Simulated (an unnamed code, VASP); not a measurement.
# Y11Al5Si14O52 (amorphous 64SiO2-25Y2O3-11Al2O3 (mol %)) in two plane-wave programs, part 2 of 2

One calculation is typed for both programs; each brings its own data sets. How far apart do they land? Of the first pair: The structure shown is the start of the unnamed-code relaxation below; VASP solves that cell, so the two are compared at the walk's first step.

VASP 6.6.1 and the unnamed code.

So far: Starting point; the unnamed code: relaxation, PBE.

## (3) VASP: single point, PBE, start cell, pair 1

Level of this step: PBE; plane waves and PAW (Si, Y_sv, Al, O) (VASP).

The same cell, functional and mesh now go to VASP, with its own data sets.

Lines of VASP's logs that name or quote its potential files are left out.

Input file INCAR:

```
SYSTEM = Y11Al5Si14O52
PREC = Accurate
ENCUT = 520
EDIFF = 1E-06
NELM = 120
ISMEAR = 0
SIGMA = 0.01
LREAL = Auto
ALGO = Normal
GGA = PE
NBANDS = 618
LASPH = .TRUE.
LORBIT = 11
LWAVE = .FALSE.
LCHARG = .FALSE.
ISIF = 2
GGA_COMPAT = .FALSE.
EFERMI = MIDGAP
```

Input file POSCAR:

```
Y11Al5Si14O52
1.0
   12.6289600000     -0.0691200000     -0.2222900000
   -0.0691200000     12.8235900000     -0.0117300000
   -0.2222900000     -0.0117300000     13.0399000000
Si Y Al O
28 22 10 104
Direct
    0.4786430595      0.7139038316      0.3091413015
    0.3538384841      0.5148733074      0.2529309443
    0.5669804409      0.2862470354      0.8375901472
    0.5294067314      0.5762035791      0.4864332311
    0.3036298304      0.5432198520      0.0206110357
    0.0088663397      0.9041887805      0.4461519669
    0.4583468347      0.0904421778      0.9388298073
    0.7422536373      0.9508835068      0.8811301793
    0.7555095212      0.7628133559      0.7574513618
    0.3230329411      0.2522491127      0.4783599471
    0.7711069649      0.1663937126      0.8155017420
    0.4833263366      0.1283302720      0.4473380874
    0.3036185964      0.4912105544      0.5197473353
    0.2091205444      0.7951800049      0.2393816569
    0.8003864037      0.4584593282      0.6966537797
    0.1778825489      0.6044965898      0.3683872006
    0.4711465081      0.9384528749      0.3298598309
    0.0043602447      0.3384433145      0.5334120031
    0.8879417209      0.6691471113      0.6047461760
    0.8752305987      0.7261276455      0.3723166962
    0.6347270709      0.6297830858      0.0603364164
    0.2711139032      0.2481612137      0.0919237755
    0.2924134211      0.7169274613      0.7734192853
    0.7613628813      0.3163403372      0.2040394502
    0.3052231509      0.1957222455      0.7045869889
    0.8819230418      0.2877168519      0.0003771188
    0.8066674366      0.9957281893      0.4563680700
    0.4412000893      0.0086085080      0.7328411526
    0.5479510642      0.3279428859      0.3436261637
    0.7070397842      0.5899493338      0.2726161995
[... 128 atom lines left out ...]
    0.4200278410      0.7289221796      0.7559121041
    0.8205180941      0.2160297438      0.9175321127
    0.3516065838      0.5001981565      0.1306931765
    0.2054898167      0.3356436534      0.1494578510
    0.8572396632      0.8504435017      0.1352411834
    0.3602934678      0.1182224982      0.4717272667
```

Input file KPOINTS:

```
Automatic mesh
0
Gamma
1 1 1
0 0 0
```

Potentials, in the order of the species: Si, Y_sv, Al and O (PBE family, release 64).

The run is started by

```bash
$ export OMP_NUM_THREADS=3
$ mpirun -np 1 vasp_gam
```

Numbers of over 12 decimals in the logs are rounded to 6 here.

What it wrote:

```text
[banner, memory and clock lines left out]
running    1 mpi-ranks, on    1 nodes
[...]
Offloading initialized ...    1 GPUs detected
[...]
LDA part: xc-table for (Slater+PW92), standard interpolation
 POSCAR, INCAR and KPOINTS ok, starting setup
[...]
entering main loop
       N       E                     dE             d eps       ncg     rms          rms(c)
DAV:   1     0.103900582504E+05    0.10390E+05   -0.60838E+05  1236   0.167E+03
DAV:   2    -0.572178363152E+03   -0.10962E+05   -0.10540E+05  1516   0.442E+02
DAV:   3    -0.150058037172E+04   -0.92840E+03   -0.92256E+03  1456   0.131E+02
DAV:   4    -0.155418739548E+04   -0.53607E+02   -0.53482E+02  1896   0.238E+01
[...]
DAV:  19    -0.133695878070E+04    0.18151E-05   -0.76255E-05  1488   0.161E-02    0.111E-02
DAV:  20    -0.133695878105E+04   -0.34898E-06   -0.13108E-05  1424   0.512E-03    0.743E-03
DAV:  21    -0.133695878065E+04    0.39755E-06   -0.21063E-06   944   0.313E-03
   1 F= -.13369588E+04 E0= -.13369588E+04  d E =0.000000E+00
```

From OUTCAR (step 3):

```text
  FREE ENERGIE OF THE ION-ELECTRON SYSTEM (eV)
  ---------------------------------------------------
  free  energy   TOTEN  =     -1336.9587806513 eV

  energy  without entropy=    -1336.9587806513  energy(sigma->0) =    -1336.95878065

[... 1 further part left out ...]
```

The run ends at a pressure of 11.18 GPa, with forces up to 1.3 eV/Å.

## (4) Differences

Known differences besides the potentials themselves: fixed occupations in the unnamed code, narrow Gaussian smearing in VASP; the cutoff is 420 eV in the unnamed code and 520 eV in VASP (PREC = Accurate, projectors in real space). Total energies have different zeros and are not compared.

Forces on 7 of the 164 atoms, those with the largest forces and the largest differences (eV/Å; atoms numbered as in POSCAR):

| atom | unnamed code x, y, z | VASP x, y, z |
| --- | --- | --- |
| O64 | -0.409, -0.569, 0.930 | -0.460, -0.610, 0.964 |
| O74 | 0.098, -1.123, 0.267 | 0.133, -1.166, 0.276 |
| O114 | -1.043, 0.115, -0.018 | -1.127, 0.106, -0.039 |
| O122 | -0.822, -0.814, -0.310 | -0.910, -0.858, -0.299 |
| O142 | -1.116, 0.089, -0.248 | -1.205, 0.070, -0.246 |
| O146 | -1.049, 0.216, -0.101 | -1.141, 0.197, -0.110 |
| O164 | -0.925, -0.733, 0.325 | -0.994, -0.753, 0.339 |

The forces differ by 25 meV/Å r.m.s., which is 6.6 % of the r.m.s. force of 0.381 eV/Å (both taken over all components).

## (5) the unnamed code: relaxation, PBE

This run makes the geometry at which the two programs are then compared.

The structure compared here is the end of the unnamed-code relaxation.

This is the run of step 2 again, met here at its other cell.

## (6) VASP: single point, PBE, relaxed atoms in a fixed cell, pair 2

The same cell, functional and mesh now go to VASP, with its own data sets.

INCAR, as its differences from that of step 3:

```diff
@@ -2,3 +2,3 @@
 PREC = Accurate
-ENCUT = 520
+ENCUT = 600
 EDIFF = 1E-06
```

Input file POSCAR:

```
Y11Al5Si14O52
1.0
   12.6289600000     -0.0691200000     -0.2222900000
   -0.0691200000     12.8235900000     -0.0117300000
   -0.2222900000     -0.0117300000     13.0399000000
Si Y Al O
28 22 10 104
Direct
    0.4760300000      0.7158200000      0.3065900000
    0.3523500000      0.5137400000      0.2505600000
    0.5679300000      0.2886100000      0.8398200000
    0.5253800000      0.5745900000      0.4845800000
    0.3057700000      0.5386600000      0.0173000000
    0.0150200000      0.8983200000      0.4404000000
    0.4512100000      0.0941600000      0.9411600000
    0.7448900000      0.9529300000      0.8796700000
    0.7539500000      0.7686400000      0.7515400000
    0.3259200000      0.2555300000      0.4731000000
    0.7714900000      0.1656100000      0.8121600000
    0.4831400000      0.1252600000      0.4518300000
    0.2932200000      0.4962500000      0.5153600000
    0.2108900000      0.8003800000      0.2344800000
    0.8029600000      0.4579300000      0.6981600000
    0.1730800000      0.6139100000      0.3621000000
    0.4706900000      0.9375600000      0.3333000000
    0.0059000000      0.3421000000      0.5422900000
    0.8884400000      0.6702800000      0.6056700000
    0.8709200000      0.7275000000      0.3748700000
    0.6391200000      0.6302100000      0.0612300000
    0.2688900000      0.2484000000      0.0995100000
    0.2908800000      0.7141600000      0.7707500000
    0.7583900000      0.3174400000      0.1999600000
    0.3036900000      0.1951200000      0.6992100000
    0.8877300000      0.2912400000      0.9943000000
    0.8116400000      0.9909200000      0.4576900000
    0.4425300000      0.0084300000      0.7312600000
    0.5512300000      0.3264300000      0.3404200000
    0.6973500000      0.5908700000      0.2792400000
[... 128 atom lines left out ...]
    0.4191800000      0.7276200000      0.7538300000
    0.8230000000      0.2133100000      0.9170900000
    0.3538500000      0.4931100000      0.1277800000
    0.2064500000      0.3404200000      0.1580700000
    0.8607600000      0.8467900000      0.1313300000
    0.3568200000      0.1156900000      0.4766600000
```

KPOINTS is that of step 3.

What it wrote:

```text
[... set-up lines as in an earlier step ...]
 entering main loop
       N       E                     dE             d eps       ncg     rms          rms(c)
DAV:   1     0.109644795593E+05    0.10964E+05   -0.65668E+05  1236   0.187E+03
DAV:   2    -0.505027587232E+03   -0.11470E+05   -0.11047E+05  1516   0.465E+02
DAV:   3    -0.149115699930E+04   -0.98613E+03   -0.97963E+03  1456   0.137E+02
DAV:   4    -0.154916705593E+04   -0.58010E+02   -0.57868E+02  1840   0.247E+01
[...]
DAV:  19    -0.133988961957E+04    0.23610E-05   -0.62692E-05  1480   0.145E-02    0.115E-02
DAV:  20    -0.133988961990E+04   -0.32338E-06   -0.10630E-05  1392   0.452E-03    0.800E-03
DAV:  21    -0.133988961960E+04    0.30103E-06   -0.17082E-06   920   0.250E-03
   1 F= -.13398896E+04 E0= -.13398896E+04  d E =0.000000E+00
```

Parts of OUTCAR (step 6):

```text
  FREE ENERGIE OF THE ION-ELECTRON SYSTEM (eV)
  ---------------------------------------------------
  free  energy   TOTEN  =     -1339.8896195959 eV

  energy  without entropy=    -1339.8896195959  energy(sigma->0) =    -1339.88961960

[... 1 part as in an earlier step ...]
```

The run ends at a pressure of 4.49 GPa, with forces up to 0.12 eV/Å.

## (7) Differences

What differs besides the data sets and the points named for the pairs above, as far as they apply: the cutoff is 420 eV in the unnamed code and 600 eV in VASP (PREC = Accurate, projectors in real space). Total energies have different zeros and are not compared.

The two programs side by side:

| quantity | unnamed code | VASP | difference |
| --- | --- | --- | --- |
| pressure (GPa) | 4.64 | 4.49 | +0.15 |
| gap on the k mesh (eV) | 3.807 | 3.788 | +0.019 |

Forces on 7 of the 164 atoms, those with the largest forces and the largest differences (eV/Å; atoms numbered as in POSCAR):

| atom | unnamed code x, y, z | VASP x, y, z |
| --- | --- | --- |
| Si7 | 0.014, 0.016, -0.008 | 0.073, 0.050, -0.007 |
| Si26 | -0.027, -0.024, 0.013 | -0.111, -0.043, 0.017 |
| O64 | -0.006, 0.003, 0.000 | -0.052, -0.042, 0.034 |
| O114 | -0.008, -0.003, 0.001 | -0.080, -0.006, -0.018 |
| O122 | 0.002, 0.004, 0.003 | -0.075, -0.038, 0.014 |
| O125 | -0.005, 0.004, -0.003 | -0.071, 0.030, -0.014 |
| O146 | -0.001, 0.001, -0.004 | -0.091, -0.013, -0.024 |

The forces differ by 23 meV/Å r.m.s., where the r.m.s. force is 0.008 eV/Å in the unnamed code and 0.025 eV/Å in VASP: the atoms lie near their places of rest in the unnamed code, so a percentage would say little (all taken over all components). A gap on the mesh is an upper bound, since the band edges may lie between its points.

## (8) Results

```json
{
 "r.m.s. force difference (single point, PBE, start cell, pair 1)": "6.6 % of the r.m.s. force",
 "r.m.s. force difference (single point, PBE, relaxed atoms in a fixed cell, pair 2)": "23 meV/Å"
}
```

**Reading.** The r.m.s. force difference is 6.6 % of the r.m.s. force (single point, PBE, start cell, pair 1), beyond the 3 % picked in this series as the mark of a large difference. What causes the difference of the single point, PBE, start cell, pair 1 pair stays open here. What causes the difference of the single point, PBE, relaxed atoms in a fixed cell, pair 2 pair stays open here. Such differences can come from data sets, numerical settings and the points named under the comparisons, not from the functional's error against experiment.

[Lines on the potential files, build, host, timing and source positions are cut from VASP's logs without a mark.]

[Logs are printed without paths, hosts, clocks, repeated set-up lines and the standing remarks that a program may print on its own settings, such as how far it seeks lower states.]

[Hosts, paths, dates, database ids (printed as entryN), source tags and the programs' standing remarks are cut or masked in the printed files.]

[VASP runs that did not converge can be left out without a line of their own.]
